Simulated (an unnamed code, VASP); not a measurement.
# Ge2MoN4 (MoGe2N4 monolayer) in two plane-wave programs

One calculation is typed for both programs; each brings its own data sets. How far apart do they land? The cell is taken from a series of runs on this material, whose earlier steps may have relaxed, scaled, displaced or heated it; both programs get it as it stands.

Program: the unnamed code. Level of theory: plane waves, with VASP 6.6.1 beside it; PBE with D3(BJ). Results are calculated unless marked as measured.

## Step 1: Starting point

The cell holds 7 atoms: 4 N, 2 Ge and 1 Mo. Cell: a = 2.997 Å, b = 2.997 Å, c = 25.455 Å, α = 90.0°, β = 90.0°, γ = 120.0°. Vacuum lies along c.

As a file:

```xyz
7
Lattice="2.9968 0.0000 0.0000 -1.4984 2.5953 0.0000 0.0000 0.0000 25.4549" Properties=species:S:1:pos:R:3
N     0.0000    0.0000    9.0000
N     0.0000    1.7302   11.5133
N     0.0000    1.7302   13.9415
N     0.0000    0.0000   16.4549
Ge    0.0000    1.7302    9.6380
Ge    0.0000    1.7302   15.8169
Mo    0.0000    0.0000   12.7274
```

## Step 2: VASP: single point, PBE with D3(BJ)

With cell and atoms fixed, the geometry can't cause a difference; cores, projectors, grids and the points listed under the comparison can.

Lines of VASP's logs that name or quote its potential files are left out.

File INCAR:

```
SYSTEM = Ge2MoN4
PREC = Accurate
ENCUT = 520
EDIFF = 1E-06
NELM = 120
ISMEAR = -1
SIGMA = 0.02585
LREAL = .FALSE.
ALGO = Normal
GGA = PE
IVDW = 12
NBANDS = 38
LASPH = .TRUE.
LORBIT = 11
LWAVE = .FALSE.
LCHARG = .FALSE.
ISIF = 2
LDIPOL = .TRUE.
IDIPOL = 3
DIPOL = 0.5 0.5 0.5
LVHAR = .TRUE.
GGA_COMPAT = .FALSE.
EFERMI = MIDGAP
NELMDL = -8
KPAR = 2
```

File POSCAR:

```
Ge2MoN4
1.0
    2.9967832287      0.0000000000      0.0000000000
   -1.4983916144      2.5952904057      0.0000000000
    0.0000000000      0.0000000000     25.4548713168
N Ge Mo
4 2 1
Direct
    0.0000000000      0.0000000000      0.3535669023
    0.3333333333      0.6666666667      0.4523034689
    0.3333333333      0.6666666667      0.5476965311
    0.0000000000      0.0000000000      0.6464330977
    0.3333333333      0.6666666667      0.3786302879
    0.3333333333      0.6666666667      0.6213697121
    0.0000000000      0.0000000000      0.5000000000
```

File KPOINTS:

```
Automatic mesh
0
Gamma
18 18 1
0 0 0
```

The projector-augmented-wave data sets are N, Ge_d and Mo_sv (PBE family, release 64).

Run with:

```
$ mpirun -np 2 vasp_std
```

Numbers of over 12 decimals in the logs are rounded to 6 here.

The log of the run:

```text
[banner, memory and clock lines left out]
running    2 mpi-ranks, on    1 nodes
 distrk:  each k-point on    1 cores,    2 groups
 distr:  one band on    1 cores,    1 groups

 POSCAR found type information on POSCAR N GeMo
 POSCAR found :  3 types and       7 ions
 LDA part: xc-table for (Slater+PW92), standard interpolation
 POSCAR, INCAR and KPOINTS ok, starting setup
 FFT: planning ... GRIDC
 FFT: planning ... GRID_SOFT
 FFT: planning ... GRID
 WAVECAR not read
 entering main loop
       N       E                     dE             d eps       ncg     rms          rms(c)
DAV:   1     0.789140407501E+03    0.78914E+03   -0.32348E+04  3900   0.271E+03
DAV:   2     0.592927056658E+02   -0.72985E+03   -0.70552E+03  3290   0.866E+02
DAV:   3    -0.564896220618E+02   -0.11578E+03   -0.11432E+03  3718   0.212E+02
DAV:   4    -0.639992669002E+02   -0.75096E+01   -0.74656E+01  3624   0.665E+01
DAV:   5    -0.642917709966E+02   -0.29250E+00   -0.29209E+00  4160   0.116E+01
DAV:   6    -0.643000166711E+02   -0.82457E-02   -0.82446E-02  4334   0.163E+00
DAV:   7    -0.643001892849E+02   -0.17261E-03   -0.17260E-03  4240   0.211E-01
DAV:   8    -0.643001936971E+02   -0.44122E-05   -0.44121E-05  4280   0.312E-02    0.348E+01
DAV:   9    -0.555327231653E+02    0.87675E+01   -0.49271E+01  4088   0.531E+01    0.886E+00
DAV:  10    -0.551301127527E+02    0.40261E+00   -0.10324E+01  3210   0.174E+01    0.887E+00
DAV:  11    -0.548398460419E+02    0.29027E+00   -0.91096E-01  3264   0.772E+00    0.262E+00
DAV:  12    -0.548382396792E+02    0.16064E-02   -0.18194E-01  3490   0.252E+00    0.767E-01
DAV:  13    -0.548346385497E+02    0.36011E-02   -0.22901E-02  3620   0.115E+00    0.274E-01
DAV:  14    -0.548346084422E+02    0.30108E-04   -0.49515E-03  3418   0.467E-01    0.124E-01
[...]
DAV:  20    -0.548348848491E+02   -0.60702E-04   -0.49149E-06  2802   0.101E-02    0.180E-03
DAV:  21    -0.548349039665E+02   -0.19117E-04   -0.54675E-07  2284   0.582E-03    0.137E-03
DAV:  22    -0.548349236825E+02   -0.19716E-04   -0.11544E-06  2294   0.424E-03    0.519E-04
DAV:  23    -0.548349293848E+02   -0.57023E-05   -0.26672E-07  2234   0.240E-03    0.445E-04
DAV:  24    -0.548349332415E+02   -0.38566E-05   -0.18699E-07  2208   0.172E-03    0.223E-04
DAV:  25    -0.548349347314E+02   -0.14900E-05   -0.41034E-08  2018   0.103E-03    0.143E-04
DAV:  26    -0.548349369089E+02   -0.21775E-05   -0.91611E-08  2138   0.100E-03    0.138E-04
DAV:  27    -0.548349371974E+02   -0.28850E-06   -0.10845E-08  1824   0.636E-04
   1 F= -.56546013E+02 E0= -.56546013E+02  d E =-.212002E-11
```

From OUTCAR (step 2):

```text
ion  position               nearest neighbor table
   1  0.000  0.000  0.354-   5 1.84   5 1.84   5 1.84
   2  0.333  0.667  0.452-   5 1.88   7 2.11   7 2.11   7 2.11
   3  0.333  0.667  0.548-   6 1.88   7 2.11   7 2.11   7 2.11
   4  0.000  0.000  0.646-   6 1.84   6 1.84   6 1.84
   5  0.333  0.667  0.379-   1 1.84   1 1.84   1 1.84   2 1.88
   6  0.333  0.667  0.621-   4 1.84   4 1.84   4 1.84   3 1.88
   7  0.000  0.000  0.500-   2 2.11   3 2.11   2 2.11   3 2.11   2 2.11   3 2.11

  LATTYP: Found a hexagonal cell.
 ALAT       =     2.9967832287
 C/A-ratio  =     8.4940649270

 Subroutine GETGRP returns: Found 12 space group operations
 (whereof 12 operations were pure point group operations)

The static configuration has the point symmetry D_3h.

 Found     37 irreducible k-points:

   k-points           NKPTS =     37   k-points in BZ     NKDIM =     37   number of bands    NBANDS=     38

   dimension x,y,z NGX =    24 NGY =   24 NGZ =  192
   dimension x,y,z NGXF=    48 NGYF=   48 NGZF=  384

   ENCUT  =  520.0 eV  38.22 Ry    6.18 a.u.   5.57  5.57 47.33*2*pi/ulx,y,z

   NELECT =      62.0000    total number of electrons

 k-points in reciprocal lattice and weights: Automatic mesh
   0.00000000  0.00000000  0.00000000       0.003
   0.05555556  0.00000000  0.00000000       0.019
   0.11111111  0.00000000  0.00000000       0.019
   0.16666667  0.00000000  0.00000000       0.019
   0.22222222  0.00000000  0.00000000       0.019
   0.27777778  0.00000000  0.00000000       0.019
   0.33333333  0.00000000  0.00000000       0.019
   0.38888889 -0.00000000  0.00000000       0.019
   0.44444444  0.00000000  0.00000000       0.019
[...]
0.33333333  0.27777778  0.00000000       0.037
   0.33333333  0.33333333  0.00000000       0.006

 dipolmoment           0.000000      0.000000      0.000000 electrons x Angstroem

 average (electrostatic) potential at core
       1 -69.3813       2 -69.2024       3 -69.2024       4 -69.3813       5 -80.2810
       6 -80.2810       7 -82.5697

 E-fermi :   0.2811

 k-point     1 :       0.0000    0.0000    0.0000
  band No.  band energies     occupation
    ...
     27      -3.1273      2.00000
     28      -2.8119      2.00000
     29      -2.8119      2.00000
     30      -2.1646      2.00000
     31      -0.3840      2.00000
     32       1.9392      0.00000
     33       2.0402      0.00000
     34       2.5216      0.00000
     35       2.5216      0.00000
     36       2.5776      0.00000
    ...

 k-point     2 :       0.0556    0.0000    0.0000
  band No.  band energies     occupation
    ...
     27      -3.1904      2.00000
     28      -2.9650      2.00000
     29      -2.8679      2.00000
     30      -2.0719      2.00000
     31      -0.3383      2.00000
     32       1.9041      0.00000
     33       2.0071      0.00000
     34       2.5584      0.00000
     35       2.6071      0.00000
     36       2.6160      0.00000
    ...

 k-point     3 :       0.1111    0.0000    0.0000
  band No.  band energies     occupation
    ...
     27      -3.3574      2.00000
     28      -3.1386      2.00000
     29      -3.0241      2.00000
     30      -2.0047      2.00000
     31      -0.3830      2.00000
     32       1.7850      0.00000
     33       2.0466      0.00000
     34       2.5047      0.00000
     35       2.8417      0.00000
     36       3.0053      0.00000
    ...

 Edisp (eV)   -1.71108

  Total      -0.08911    -0.08911    -0.12699     0.00000     0.00000     0.00000
  in kB      -0.72118    -0.72118    -1.02772     0.00000     0.00000     0.00000
  external pressure =       -0.82 kB  Pullay stress =        0.00 kB

  energy-cutoff  :      520.00
  volume of cell :      197.98
      direct lattice vectors                 reciprocal lattice vectors
     2.996783229  0.000000000  0.000000000     0.333691136  0.192656667  0.000000000
    -1.498391614  2.595290406  0.000000000     0.000000000  0.385313334  0.000000000
     0.000000000  0.000000000 25.454871317     0.000000000  0.000000000  0.039285211

 POSITION                                       TOTAL-FORCE (eV/Angst)
 -----------------------------------------------------------------------------------
      0.00000      0.00000      9.00000        -0.000000     -0.000000      0.040687
     -0.00000      1.73019     11.51333        -0.000000      0.000000     -0.047195
     -0.00000      1.73019     13.94154        -0.000000      0.000000      0.047195
      0.00000      0.00000     16.45487         0.000000     -0.000000     -0.040687
     -0.00000      1.73019      9.63799         0.000000      0.000000     -0.022010
     -0.00000      1.73019     15.81689        -0.000000      0.000000      0.022010
      0.00000      0.00000     12.72744        -0.000000      0.000000      0.000000
 -----------------------------------------------------------------------------------
    total drift:                                0.000001     -0.000001     -0.000000

  FREE ENERGIE OF THE ION-ELECTRON SYSTEM (eV)
  ---------------------------------------------------
  free  energy   TOTEN  =       -56.5460132619 eV

  energy  without entropy=      -56.5460132619  energy(sigma->0) =      -56.54601326

 vacuum level on the upper side and lower side of the slab         5.352         5.352

 total charge
# of ion       s       p       d       tot
------------------------------------------
    1        1.250   2.533   0.000   3.783
    2        1.245   2.487   0.000   3.732
    3        1.245   2.487   0.000   3.732
    4        1.250   2.533   0.000   3.783
    5        1.026   1.368  10.352  12.746
    6        1.026   1.368  10.352  12.746
    7        2.300   6.260   3.845  12.405
--------------------------------------------------
tot          9.343  19.036  24.548  52.928

[... 3 further parts left out ...]
```

This run has no spin polarisation, so a moment on Mo, if there is one, isn't seen.

## Step 3: unnamed code: single point, PBE with D3(BJ)

The unnamed code runs on its default PAW (the set named soft_2) files.

The same cell, functional, mesh and smearing now go to the unnamed code, which takes its cutoff from its data sets.

File input.yaml:

```yaml
crystal:
  lattice:
    - [2.9967832287, 0.0, 0.0]
    - [-1.4983916144, 2.5952904057, 0.0]
    - [0.0, 0.0, 25.4548713168]
  atoms:
    - { symbol: "N", position: [0.0, 0.0, 0.3535669023] }
    - { symbol: Ge, position: [0.3333333333, 0.6666666667, 0.3786302879] }
    - { symbol: "N", position: [0.3333333333, 0.6666666667, 0.4523034689] }
    - { symbol: Mo, position: [0.0, 0.0, 0.5] }
    - { symbol: "N", position: [0.3333333333, 0.6666666667, 0.5476965311] }
    - { symbol: Ge, position: [0.3333333333, 0.6666666667, 0.6213697121] }
    - { symbol: "N", position: [0.0, 0.0, 0.6464330977] }
kpoints:
  mp_grid: { grid: [18, 18, 1] }
  band_path:
    path: [[0, 0, 0], [0.5, 0, 0], [0.33333333, 0.33333333, 0], [0, 0, 0]]
    npoints: 16
hamiltonian:
  xc: pbe
  dispersion: d3bj
scf:
  occupations: { method: fermi_dirac, width: 0.02585 }
  convergence: { dr2_threshold: 1.0e-10 }
efield:
  axis: 3
  dipole_correction: true
  ramp_position: 0.97
  ramp_width: 0.06
  amplitude: 0
output:
  dos: { projected: true, e_range: [-6, 5] }
  write_potential: true
  write_density: true
  volumetric_format: npy
  elf: true
```

Run with:

```
$ dft run input.yaml --threads 2 --pin off --max-ram 3072MiB --backend cpu --events-out ev --progress --plain --runs-dir out
```

The log of the run:

```text
Engine: dft, aarch64-unknown-linux-gnu
Pseudopotentials: kind: paw
Pseudopotential: N, paw, valence charge 5, recommended cutoff 420 eV (normal), N.paw
Pseudopotential: Ge, paw, valence charge 14, recommended cutoff 420 eV (normal), Ge.paw
Pseudopotential: Mo, paw, valence charge 14, recommended cutoff 420 eV (normal), Mo.paw
Functional definition: PBE
  parameter kappa = 0.804
  parameter beta = 0.066725
  exchange = pbe_x(kappa = kappa, mu = beta*pi^2/3)
  correlation = pbe_c(beta = beta)
Crystal: 7 atoms, lattice volume = 197.976 Å³
Basis set: ecut = 420 eV, 3733 PW (Γ)
Bands: 38, of which v1, the nominal top of the filled ones, is band 31 counted from 1 (30 counted from 0)
Symmetry: 6 space group operations
k-points: 37 of 324 (time reversal used)
Non-local potential: N, projectors of the file, l = 0: 2, l = 1: 2, l = 2: 1
Non-local potential: Ge, projectors of the file, l = 0: 2, l = 1: 2, l = 2: 3, l = 3: 1
Non-local potential: Mo, projectors of the file, l = 0: 3, l = 1: 2, l = 2: 2, l = 3: 1
PAW form: soft (Blöchl's): semilocal exchange-correlation on the pseudo side does not see the compensation charge
PAW one-centre angular grid: N, 110 points (default); XC on 64 Gauss nodes
PAW one-centre angular grid: Ge, 590 points (default); XC on 64 Gauss nodes
PAW one-centre angular grid: Mo, 590 points (default); XC on 64 Gauss nodes
Initial density: superposition of atomic densities (neutral atoms: chi_scale 0, normalization atom), corrected by the library's trained network
Initial wavefunctions: pseudopotential atomic-orbital guess
Functional: x = pbe(κ = 0.804, μ = 0.219515), c = pbe(β = 0.066725)
SCF iter   1: F=—  HF=-15085.043370 eV  |F-HF|=—  |Δ(HF+E_count)|=         —  Δρ=3.58e-3  dr2=1.95e-2  ethr=1.77e-3  p=0.000 e·Å  D=1.07e-14 V/Å  ΔV_dip=-0.00 eV  dr2_dipole=7.64e-8  V_vac-E_F(+/−)=5.20/5.20 eV  ⟨swp⟩=9.0  Hψ=6862  notcnv=0
efield: sawtooth ramp at fractional position 0.9700 (set: `efield.ramp_position`, or a place that a band, a saddle search or an elastic batch's reference lends), width 0.0600; the density the first Hamiltonian is built on has a dipole p = 0.000 e·Å; the dipole correction subtracts the counter field D = 1.07e-14 V/Å, which shifts the + side's vacuum level by -0.00 eV against the − side's; the planar-averaged density in the ramp window peaks in size at 2.7e-5 e/Å³
preconditioner: auto → Resta (q_TF=auto, 2.248 Å⁻¹)  ε∞=2.2  [insulator: Δε(μ)=1.204 eV  Ē_g=17.724 eV  σ=0.026 eV  W_gap=1.00  n_scr=18 (ndim 8)  ℏωp=19.4 eV  f_vac=0.597  D(μ)=0.00/eV (n_scr^D=0)  ε∞_Penn≈2.2  vacuum switching on, ρ_ref=2.3e-2 e/Å³]
SCF iter   2: F=—  HF=-15085.046846 eV  |F-HF|=—  |Δ(HF+E_count)|=   3.48e-3  Δρ=2.06e-3  dr2=5.93e-3  ethr=3.15e-5  p=0.000 e·Å  D=8.84e-5 V/Å  ΔV_dip=-0.00 eV  dr2_dipole=1.84e-7  V_vac-E_F(+/−)=5.01/5.01 eV  ⟨swp⟩=3.0  Hψ=3140  notcnv=0  defer=66
SCF iter   3: F=—  HF=-15085.048034 eV  |F-HF|=—  |Δ(HF+E_count)|=   1.19e-3  Δρ=1.09e-3  dr2=1.60e-3  ethr=9.57e-6  p=-0.000 e·Å  D=-2.44e-5 V/Å  ΔV_dip=0.00 eV  dr2_dipole=2.56e-8  V_vac-E_F(+/−)=5.08/5.08 eV  ⟨swp⟩=2.0  Hψ=2017  notcnv=0  defer=66
SCF iter   4: F=—  HF=-15085.048766 eV  |F-HF|=—  |Δ(HF+E_count)|=   7.31e-4  Δρ=5.30e-4  dr2=3.32e-4  ethr=2.58e-6  p=0.000 e·Å  D=1.02e-6 V/Å  ΔV_dip=-0.00 eV  dr2_dipole=2.46e-9  V_vac-E_F(+/−)=5.04/5.04 eV  ⟨swp⟩=2.0  Hψ=1646  notcnv=0  defer=66
SCF iter   5: F=—  HF=-15085.048934 eV  |F-HF|=—  |Δ(HF+E_count)|=   1.69e-4  Δρ=1.74e-4  dr2=3.03e-5  ethr=5.35e-7  p=-0.000 e·Å  D=-1.57e-5 V/Å  ΔV_dip=0.00 eV  dr2_dipole=8.88e-9  V_vac-E_F(+/−)=5.04/5.04 eV  ⟨swp⟩=2.5  Hψ=2448  notcnv=0  defer=66
SCF iter   6: F=—  HF=-15085.048954 eV  |F-HF|=—  |Δ(HF+E_count)|=   1.97e-5  Δρ=4.93e-5  dr2=1.75e-6  ethr=4.89e-8  p=0.000 e·Å  D=4.60e-6 V/Å  ΔV_dip=-0.00 eV  dr2_dipole=2.08e-9  V_vac-E_F(+/−)=5.04/5.04 eV  ⟨swp⟩=2.7  Hψ=2271  notcnv=0  defer=66
SCF iter   7: F=—  HF=-15085.048990 eV  |F-HF|=—  |Δ(HF+E_count)|=   3.59e-5  Δρ=1.60e-5  dr2=2.27e-7  ethr=2.83e-9  p=-0.000 e·Å  D=-1.06e-5 V/Å  ΔV_dip=0.00 eV  dr2_dipole=7.07e-9  V_vac-E_F(+/−)=5.04/5.04 eV  ⟨swp⟩=2.1  Hψ=2406  notcnv=0  defer=66
SCF iter   8: F=—  HF=-15085.048991 eV  |F-HF|=—  |Δ(HF+E_count)|=   4.43e-7  Δρ=7.11e-6  dr2=4.00e-7  ethr=3.67e-10  p=0.000 e·Å  D=3.89e-5 V/Å  ΔV_dip=-0.00 eV  dr2_dipole=9.25e-8  V_vac-E_F(+/−)=5.04/5.04 eV  ⟨swp⟩=2.5  Hψ=2244  notcnv=0  defer=66
SCF iter   9: F=—  HF=-15085.048991 eV  |F-HF|=—  |Δ(HF+E_count)|=   3.61e-8  Δρ=2.40e-6  dr2=5.15e-9  ethr=3.67e-10  p=-0.000 e·Å  D=-4.13e-7 V/Å  ΔV_dip=0.00 eV  dr2_dipole=3.57e-11  V_vac-E_F(+/−)=5.04/5.04 eV  ⟨swp⟩=2.1  Hψ=1560  notcnv=0  defer=66
SCF iter  10: F=—  HF=-15085.048991 eV  |F-HF|=—  |Δ(HF+E_count)|=   1.05e-8  Δρ=6.67e-7  dr2=6.58e-10  ethr=8.31e-12  p=0.000 e·Å  D=9.60e-7 V/Å  ΔV_dip=-0.00 eV  dr2_dipole=2.31e-11  V_vac-E_F(+/−)=5.04/5.04 eV  ⟨swp⟩=3.6  Hψ=3039  notcnv=0  defer=66
SCF iter  11: F=-15085.048991 eV  HF=-15085.048991 eV  |F-HF|=9.09e-12  |Δ(HF+E_count)|=  6.00e-11  Δρ=2.46e-7  dr2=9.81e-11  ethr=1.00e-12  p=-0.000 e·Å  D=-3.55e-7 V/Å  ΔV_dip=0.00 eV  dr2_dipole=3.07e-12  V_vac-E_F(+/−)=5.04/5.04 eV  ⟨swp⟩=10.8  Hψ=4820  notcnv=0
SCF 1 converged in 11 iterations: F = -15085.048991 eV  dr2 = 9.81e-11
  greatest PAW one-centre occupation: 0.999 electrons in one spin orbital (limit 2), on the Ge atom at site 5 (counted from 0), in its partial waves of l = 2
NSCF: frozen V_eff on 49 k-points
efield: sawtooth ramp at fractional position 0.9700 (kept from the solve that this one continues, or follows in the run), width 0.0600; the density the first Hamiltonian is built on has a dipole p = -0.000 e·Å; the dipole correction subtracts the counter field D = -3.55e-7 V/Å, which shifts the + side's vacuum level by +0.00 eV against the − side's; the planar-averaged density in the ramp window peaks in size at 1.8e-5 e/Å³
WARN: The output density's exchange-correlation potential varies sharply where the density is thin. Do not read a vacuum level from v_tot or v_xc, or from such a field of the output density. On a cell that repeats whose density bears no net charge and no dipole along the vacuum's axis use v_es (v_loc + v_h of the components); under efield.dipole_correction with no amplitude use v_es + v_field, which holds any externa [...]
SCF converged after 11 iterations
Free energy (F): -15085.048991 eV
Harris-Foulkes:  -15085.048991 eV  (|F-HF|=9.09e-12)
Internal energy: -15085.048991 eV  (E = F + TS)
E sigma→0 (E₀):  -15085.048991 eV
Fermi energy:    2.234561 eV
Dipole field:    D = 0.000002 V/Å  (p = 0.000002 e·Å, saw-weighted, corrected)
Work function:   Φ+ = 5.0380 eV   Φ− = 5.0381 eV
Levels:          The Fermi level and band energies are counted from a zero that moves with the ramp; work functions are not
--- Per-component energies (eV) ---
  E_band       = -988.577529
  E_kinetic    = 1187.305757
  E_local      = -83988.619962  (includes V_loc(G=0)·N_el)
  E_nonlocal   = 1170.743004
  E_hartree    = 41082.001109
  E_xc         = -574.587896
  E_vxc        = -663.730131  (∫ρ·V_xc dr)
  E_paw        = -7757.290417  (= ΣΔE_a)
  E_vpaw       = -858.278541  (= ΣTr[D̂ρ^β])
  E_aug_tail   = 0.001076  (compensation charges beyond the density's cutoff)
  E_efield     = 0.000000  (sawtooth field / dipole correction)
  E_vefield    = 0.000000  (∫n·V_field dr)
  E_ewald      = 33797.109586
  E_disp       = -1.711247  (pairwise vdW)
  E_smearing   = -0.000000  (= −TS)
  E_closure    = -0.000000  (closes the sum)
  Σ components = -15085.048991   (vs F -15085.048991, Δ=0.00e0)
--- Band table (eV; the first three rows and the last of 37) ---
  k-point 0: bands = [... 27 lower, -0.8774, -0.8774, -0.2338, 1.5478, 3.8588, 3.9619, 4.4514, 4.4514, ... 3 higher]
  k-point 1: bands = [... 27 lower, -1.0320, -0.9334, -0.1413, 1.5939, 3.8279, 3.9294, 4.4872, 4.5367, ... 3 higher]
  k-point 2: bands = [... 27 lower, -1.2074, -1.0899, -0.0749, 1.5496, 3.7111, 3.9728, 4.4335, 4.7706, ... 3 higher]
  k-point 36: bands = [... 27 lower, -2.0477, -0.6415, -0.0968, 1.0154, 2.8306, 4.8725, 5.1694, 5.6280, ... 3 higher]
```

Wall time 29 s (2 threads of Arm Neoverse V1, shared host); peak memory 0.61 GiB.

The column dr2 measures how far the density is from self-consistency, as an energy; F and HF (Harris–Foulkes) agree once it is small.

## Step 4: Comparison

Known differences besides the potentials themselves: the cutoff is 420 eV in the unnamed code and 520 eV in VASP. Total energies have different zeros and are not compared.

Compared:

```tsv
quantity	unnamed code	VASP	difference
gap on the k mesh (eV)	1.237	1.239	-0.002
```

A gap on the mesh is an upper bound, since the band edges may lie between its points. Where the cell holds vacuum, a pressure given here is an average over it and none of the material.

## Step 5: What came out

| Property | Result |
| --- | --- |
| difference in gap on the k mesh (single point, PBE with D3(BJ)) | -0.0022 eV |

In words: The difference in gap on the k mesh is -0.0022 eV (single point, PBE with D3(BJ)), within the 0.08 eV picked in this series as the mark of a large difference. Such differences can come from data sets, numerical settings and the points named under the comparisons, not from the functional's error against experiment.

[Lines on the potential files, build, host, timing and source positions are cut from VASP's logs without a mark.]

[Logs are printed without paths, hosts, clocks, repeated set-up lines and the standing remarks that a program may print on its own settings, such as how far it seeks lower states.]

[Hosts, paths, dates, database ids (printed as entryN), source tags and the programs' standing remarks are cut or masked in the printed files.]

[VASP runs that did not converge can be left out without a line of their own.]
